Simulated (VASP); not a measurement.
G0W0@PBE gap of GaP (zinc blende) on a 4×4×4 Γ-centred mesh, against NBANDS, at ENCUTGW = 200 and NOMEGA = 64; VASP with its GW potentials, 500 eV. The gap is the smallest on this mesh. Fit it as a straight line in 1/NBANDS.

```json
[
 {"NBANDS": "96", "gap (eV)": "2.086"},
 {"NBANDS": "144", "gap (eV)": "2.128"},
 {"NBANDS": "224", "gap (eV)": "2.150"},
 {"NBANDS": "320", "gap (eV)": "2.160"}
]
```

### Question
Fit the rows as the text says and predict the value at 448.

### Answer
The intercept, the line's estimate of the limit in NBANDS alone, is 2.195 eV. The line misses the rows by up to 0.004 and gives 2.172 at 448. The run gave 2.166, -0.006 from the line. The gap flattens against 1/NBANDS as bands are added, so the intercept is likely too high.

Left out are failed runs, those that VASP or the mesh makes unfit, and the lowest settings.

The compound is GaP in the zinc blende structure. The cell was not relaxed at this level.
